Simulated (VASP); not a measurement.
# A VASP study of Cs2LiP (revPBE + D3(BJ)): structure first, properties next, part 2 of 5

What structure does Cs2LiP take at this level, and what are its properties? The cell is generated by rule, not measured, and may not be a known phase. The atoms of the start are displaced at random from the sites of a Cmmm cell.

VASP 6.6.1, plane waves and PAW; the level of theory is named at each step.

So far. Step 2 (Rough relaxation of the start cell): It ends with a largest force of 0.014 eV/Å and a pressure of -0.04 GPa.

## Step 4: Second relaxation

Level of this step: revPBE with D3(BJ); plane waves and PAW (Cs_sv, Li_sv, P); invented cell (VASP).

The basis stayed that of the start cell while the cell moved. A rerun from the cell reached resets it; the error of the finite cutoff stays. The mesh changes with the cell too.

INCAR

```
SYSTEM = Cs2LiP
PREC = Accurate
ENCUT = 650
EDIFF = 1E-06
NELM = 100
ISMEAR = 0
SIGMA = 0.05
LREAL = .FALSE.
ALGO = Normal
GGA = RE
IVDW = 12
NBANDS = 19
LORBIT = 11
LWAVE = .FALSE.
LCHARG = .FALSE.
KPAR = 2
IBRION = 2
NSW = 60
ISIF = 3
EDIFFG = -0.01
```

POSCAR

```
Cs2LiP
1.0
    4.0338028752     -4.3026170724      1.1963586564
    3.3082414397      3.1849826421      0.0005615749
    1.1884355941     -1.4403798097      5.8100937637
Cs Li P
2 1 1
Direct
    0.0747570029      0.0998672951      0.0887369589
    0.4169032017      0.6064445514      0.4192277174
    0.7436750226      0.8966532740      0.7583089583
    0.7693997727      0.3972718795      0.7370913655
```

KPOINTS

```
Automatic mesh
0
Gamma
4 4 4
0 0 0
```

PAW data sets: Cs_sv, Li_sv and P (PBE family, release 64).

Run with:

```
> mpirun -np 2 vasp_std
```

The log of the run:

```text
[... set-up lines as in an earlier step ...]
 entering main loop
       N       E                     dE             d eps       ncg     rms          rms(c)
DAV:   1     0.176867104526E+03    0.17687E+03   -0.11792E+04  1368   0.138E+03
DAV:   2     0.664767886610E+01   -0.17022E+03   -0.16562E+03  1768   0.229E+02
DAV:   3    -0.112469933345E+02   -0.17895E+02   -0.17862E+02  2133   0.730E+01
DAV:   4    -0.121704367979E+02   -0.92344E+00   -0.92018E+00  2175   0.137E+01
DAV:   5    -0.122408356302E+02   -0.70399E-01   -0.70395E-01  2007   0.247E+00    0.512E+00
DAV:   6    -0.980171658783E+01    0.24391E+01   -0.63472E+00  1675   0.739E+00    0.293E+00
DAV:   7    -0.957756158777E+01    0.22416E+00   -0.14967E+00  1836   0.442E+00    0.150E+00
DAV:   8    -0.956265816346E+01    0.14903E-01   -0.26283E-01  1648   0.187E+00    0.553E-01
DAV:   9    -0.955284443842E+01    0.98137E-02   -0.11453E-01  1894   0.126E+00    0.405E-01
DAV:  10    -0.955500626875E+01   -0.21618E-02   -0.10309E-02  1663   0.447E-01    0.193E-01
DAV:  11    -0.955430982342E+01    0.69645E-03   -0.12149E-02  1777   0.335E-01    0.510E-02
DAV:  12    -0.955430532450E+01    0.44989E-05   -0.14878E-03  1692   0.158E-01    0.670E-02
DAV:  13    -0.955429906833E+01    0.62562E-05   -0.10582E-04  1693   0.509E-02    0.818E-03
DAV:  14    -0.955430511586E+01   -0.60475E-05   -0.13734E-05  1631   0.210E-02    0.731E-03
DAV:  15    -0.955430478921E+01    0.32665E-06   -0.41528E-06  1480   0.835E-03
   1 F= -.11008072E+02 E0= -.11008072E+02  d E =-.110081E+02
 curvature:   0.00 expect dE= 0.000E+00 dE for cont linesearch  0.000E+00
 trial: gam= 0.00000 g(F)=  0.269E-02 g(S)=  0.356E-02 ort = 0.000E+00 (trialstep = 0.100E+01)
 search vector abs. value=  0.625E-02
 bond charge predicted
       N       E                     dE             d eps       ncg     rms          rms(c)
DAV:   1    -0.957336303210E+01   -0.19058E-01   -0.44523E-01  1398   0.398E+00    0.382E-01
DAV:   2    -0.956968417624E+01    0.36789E-02   -0.12796E-02  1883   0.661E-01    0.210E-01
DAV:   3    -0.956793033869E+01    0.17538E-02   -0.45785E-03  1771   0.348E-01    0.638E-02
DAV:   4    -0.956790332179E+01    0.27017E-04   -0.27783E-04  1711   0.853E-02    0.320E-02
DAV:   5    -0.956789970945E+01    0.36123E-05   -0.17683E-05  2037   0.256E-02    0.122E-02
DAV:   6    -0.956789921838E+01    0.49106E-06   -0.60426E-06  1521   0.140E-02
   2 F= -.11013104E+02 E0= -.11013104E+02  d E =-.503269E-02
[... from here on, the cycles between the ionic steps are left out ...]
   3 F= -.11016237E+02 E0= -.11016237E+02  d E =-.816548E-02
   4 F= -.11020128E+02 E0= -.11020128E+02  d E =-.389136E-02
   5 F= -.11024981E+02 E0= -.11024981E+02  d E =-.874394E-02
   6 F= -.11027365E+02 E0= -.11027365E+02  d E =-.238396E-02
   7 F= -.11027740E+02 E0= -.11027740E+02  d E =-.275934E-02
   8 F= -.11029528E+02 E0= -.11029528E+02  d E =-.178793E-02
   9 F= -.11030132E+02 E0= -.11030132E+02  d E =-.239156E-02
  10 F= -.11030157E+02 E0= -.11030157E+02  d E =-.241647E-02
  11 F= -.11030773E+02 E0= -.11030773E+02  d E =-.615862E-03
  12 F= -.11031880E+02 E0= -.11031880E+02  d E =-.172346E-02
  13 F= -.11032025E+02 E0= -.11032025E+02  d E =-.186820E-02
  14 F= -.11032376E+02 E0= -.11032376E+02  d E =-.350554E-03
  15 F= -.11033005E+02 E0= -.11033005E+02  d E =-.980103E-03
  16 F= -.11032357E+02 E0= -.11032357E+02  d E =-.331709E-03
  17 F= -.11033079E+02 E0= -.11033079E+02  d E =-.105390E-02
  18 F= -.11033235E+02 E0= -.11033235E+02  d E =-.156358E-03
  19 F= -.11033531E+02 E0= -.11033531E+02  d E =-.452020E-03
  20 F= -.11033326E+02 E0= -.11033326E+02  d E =-.247075E-03
  21 F= -.11033581E+02 E0= -.11033581E+02  d E =-.502506E-03
  22 F= -.11033803E+02 E0= -.11033803E+02  d E =-.221313E-03
 trial-energy change:   -0.000221  1 .order   -0.000219   -0.000253   -0.000185
 step:   5.4468(harm=  5.4468)  dis= 0.01148  next Energy=   -11.034050 (dE=-0.469E-03)
 bond charge predicted
       N       E                     dE             d eps       ncg     rms          rms(c)
DAV:   1    -0.960009123682E+01   -0.46829E-02   -0.74466E-01  1368   0.544E+00    0.227E-01
DAV:   2    -0.960081793598E+01   -0.72670E-03   -0.23744E-02  1589   0.868E-01    0.133E-01
DAV:   3    -0.960033336901E+01    0.48457E-03   -0.18151E-03  2084   0.221E-01    0.619E-02
DAV:   4    -0.960021580812E+01    0.11756E-03   -0.37999E-04  1686   0.104E-01    0.238E-02
DAV:   5    -0.960021413958E+01    0.16685E-05   -0.22123E-05  2256   0.243E-02    0.989E-03
DAV:   6    -0.960021347630E+01    0.66327E-06   -0.25698E-06  1314   0.948E-03
  23 F= -.11034050E+02 E0= -.11034050E+02  d E =-.468474E-03
 curvature:  -8.09 expect dE=-0.360E-03 dE for cont linesearch -0.597E-06
 trial: gam= 0.32133 g(F)=  0.109E-04 g(S)=  0.335E-04 ort =-0.614E-05 (trialstep = 0.227E+01)
 search vector abs. value=  0.933E-04
 reached required accuracy - stopping structural energy minimisation
```

Elapsed: 6.3 min, on 2 MPI ranks of Intel Xeon 6975P-C (Granite Rapids), shared host; peak memory 0.86 GiB; 12 min of CPU time.

OUTCAR, selected parts (step 4):

```text
  LATTYP: Found a triclinic cell.
 ALAT       =     6.1028077719
 B/A-ratio  =     1.0044312159
 C/A-ratio  =     0.7524782280
 COS(alpha) =     0.0104581989
 COS(beta)  =     0.0232891503
 COS(gamma) =     0.5159676610

The static configuration has the point symmetry C_1 .

 Found     36 irreducible k-points:

   k-points           NKPTS =     36   k-points in BZ     NKDIM =     36   number of bands    NBANDS=     19

   dimension x,y,z NGX =    50 NGY =   40 NGZ =   54
   dimension x,y,z NGXF=   100 NGYF=   80 NGZF=  108

   ENCUT  =  650.0 eV  47.77 Ry    6.91 a.u.  12.51  9.55 12.69*2*pi/ulx,y,z

   NELECT =      26.0000    total number of electrons

 Edisp (eV)   -1.43840

 E-fermi :   2.1998

 k-point     1 :       0.0000    0.0000    0.0000
  band No.  band energies     occupation
    ...
      9      -7.1027      2.00000
     10      -5.8300      2.00000
     11       1.1338      2.00000
     12       1.3490      2.00000
     13       1.3554      2.00000
     14       2.8258      0.00000
     15       4.2370      0.00000
     16       6.0727      0.00000
     17       6.0829      0.00000
     18       6.2884      0.00000
    ...

 k-point     2 :       0.2500   -0.0000   -0.0000
  band No.  band energies     occupation
    ...
      9      -7.0417      2.00000
     10      -5.6259      2.00000
     11       1.0226      2.00000
     12       1.2547      2.00000
     13       1.5159      2.00000
     14       3.7804      0.00000
     15       3.9090      0.00000
     16       5.3109      0.00000
     17       5.6696      0.00000
     18       6.2245      0.00000
    ...

 Edisp (eV)   -1.43384

  Total      -0.01672    -0.00197    -0.03575    -0.02100    -0.01250    -0.00344
  in kB      -0.17979    -0.02121    -0.38455    -0.22589    -0.13447    -0.03699
  external pressure =       -0.20 kB  Pullay stress =        0.00 kB

  energy-cutoff  :      650.00
  volume of cell :      148.96
      direct lattice vectors                 reciprocal lattice vectors
     4.104453185 -4.306439491  1.226841411     0.124905628 -0.130166866 -0.059685818
     3.366488836  3.203721993  0.058220704     0.155444731  0.148756330  0.002114791
     1.281600130 -1.421422738  5.781963336    -0.028068234  0.026121474  0.185594727

 POSITION                                       TOTAL-FORCE (eV/Angst)
 -----------------------------------------------------------------------------------
      0.90065     -0.06090      0.59827        -0.002822     -0.001953      0.001797
      4.31628     -0.42554      2.96234         0.006716      0.006956     -0.002013
      6.99991     -1.49320      5.31349        -0.008626     -0.003997      0.000627
      5.31280     -3.09306      5.28522         0.004731     -0.001006     -0.000412
 -----------------------------------------------------------------------------------
    total drift:                                0.000176      0.000325      0.000042

  FREE ENERGIE OF THE ION-ELECTRON SYSTEM (eV)
  ---------------------------------------------------
  free  energy   TOTEN  =       -11.0340498928 eV

  energy  without entropy=      -11.0340498928  energy(sigma->0) =      -11.03404989

 total charge
# of ion       s       p       d       tot
------------------------------------------
    1        1.844   4.693   0.053   6.589
    2        1.844   4.693   0.053   6.590
    3        2.039   0.064   0.000   2.103
    4        1.029   1.449   0.000   2.479
--------------------------------------------------
tot          6.755  10.900   0.106  17.761

[... 2 parts as in an earlier step ...]

[... 7 further parts left out ...]
```

CONTCAR:

```
Cs2LiP
   1.00000000000000
     4.1044531854248882   -4.3064394911266657    1.2268414110064803
     3.3664888357788580    3.2037219930243830    0.0582207037342204
     1.2816001303816040   -1.4214227380250177    5.7819633364687411
  Cs              Li              P
     2     1     1
Direct
     0.0847142068051083    0.1322068170475998    0.0841663232528732
     0.4177081829071828    0.6139060970408242    0.4175290673100701
     0.7515536250441669    0.8772127099240711    0.7506768216792338
     0.7507589851435441    0.3769113759875104    0.7509927878578200
```

The gap is read on the k-mesh alone, so it is an upper bound where the band edges lie off the mesh.

The steps of the relaxation (22 of 23):

| step | energy less that of the first step (eV) | largest force (eV/Å) | pressure (GPa) | volume (Å³) |
| --- | --- | --- | --- | --- |
| 1 | 0.0000 | 0.1985 | 0.17 | 147.12 |
| 2 | -0.0050 | 0.1607 | 0.06 | 147.94 |
| 3 | -0.0082 | 0.1347 | -0.16 | 149.63 |
| 4 | -0.0121 | 0.1114 | -0.14 | 149.48 |
| 5 | -0.0169 | 0.0625 | -0.08 | 149.03 |
| 6 | -0.0193 | 0.0534 | 0.02 | 148.26 |
| 7 | -0.0197 | 0.0540 | 0.08 | 147.79 |
| 8 | -0.0215 | 0.0444 | 0.05 | 148.05 |
| 9 | -0.0221 | 0.0394 | 0.01 | 148.37 |
| 10 | -0.0221 | 0.0401 | 0.02 | 148.31 |
| 11 | -0.0227 | 0.0372 | -0.01 | 148.59 |
| 13 | -0.0240 | 0.0278 | -0.13 | 149.80 |
| 14 | -0.0243 | 0.0247 | -0.10 | 149.63 |
| 15 | -0.0249 | 0.0247 | -0.03 | 149.10 |
| 16 | -0.0243 | 0.0344 | 0.11 | 148.05 |
| 17 | -0.0250 | 0.0269 | 0.00 | 148.84 |
| 18 | -0.0252 | 0.0260 | 0.01 | 148.74 |
| 19 | -0.0255 | 0.0233 | 0.03 | 148.43 |
| 20 | -0.0253 | 0.0184 | 0.09 | 147.81 |
| 21 | -0.0255 | 0.0215 | 0.05 | 148.24 |
| 22 | -0.0257 | 0.0163 | 0.03 | 148.44 |
| 23 | -0.0260 | 0.0099 | -0.02 | 148.96 |

| cell as run | before | after | change |
| --- | --- | --- | --- |
| a (Å) | 6.018 | 6.074 | +0.9 % |
| b (Å) | 4.592 | 4.648 | +1.2 % |
| c (Å) | 6.103 | 6.090 | -0.2 % |
| α (°) | 91.33 | 89.80 | -1.7 % |
| β (°) | 60.76 | 60.04 | -1.2 % |
| γ (°) | 90.74 | 89.81 | -1.0 % |
| volume (Å³/atom) | 36.78 | 37.24 | +1.3 % |

The atoms that moved most (Å, as changes of fractional coordinates times the final cell):

| atom | dx | dy | dz | length |
| --- | --- | --- | --- | --- |
| Cs1 | 0.144 | 0.067 | -0.012 | 0.159 |
| P4 | -0.127 | -0.005 | 0.056 | 0.139 |
| Li3 | -0.043 | -0.085 | -0.036 | 0.102 |
| Cs2 | 0.026 | 0.023 | -0.008 | 0.036 |

The relaxed structure:

```xyz
4
Lattice="4.1045 -4.3064 1.2268 3.3665 3.2037 0.0582 1.2816 -1.4214 5.7820" Properties=species:S:1:pos:R:3 pbc="T T T"
Cs    0.9006   -0.0609    0.5983
Cs    4.3163   -0.4255    2.9623
Li    6.9999   -1.4932    5.3135
P     5.3128   -3.0931    5.2852
```

A gap read on the k-mesh alone can miss the band edges.

Numbers from this step:

```yaml
irreducible_k_points: 36
free_energy_toten: -11.03 eV
fermi_energy: 2.200 eV
pressure: -0.01952 GPa
metallic: no
valence_top_at_k: 0, 0.5, 0.5
conduction_bottom_at_k: 0, 0, 0
least_direct_gap_at_k: 0, 0, 0
scf_cycles_over_all_ionic_steps: 160
gap_on_the_k_mesh: 0.8557 eV
least_direct_gap_on_the_k_mesh: 1.470 eV
```

It ends with a largest force of 0.010 eV/Å and a pressure of -0.02 GPa.

(Part 2 of 5 ends here.)

[Lines on the potential files, build, host, timing and source positions are cut from VASP's logs without a mark.]

[Logs are printed without paths, hosts, clocks, repeated set-up lines and the standing remarks that a program may print on its own settings, such as how far it seeks lower states.]

[Hosts, paths, dates, database ids (printed as entryN), source tags and the programs' standing remarks are cut or masked in the printed files.]

[A measured line is paired with the nearest computed mode of its activity, which favours agreement.]

[In band tables of VASP the shares of atoms and orbitals are scaled to a sum of 1 inside the atoms' spheres.]
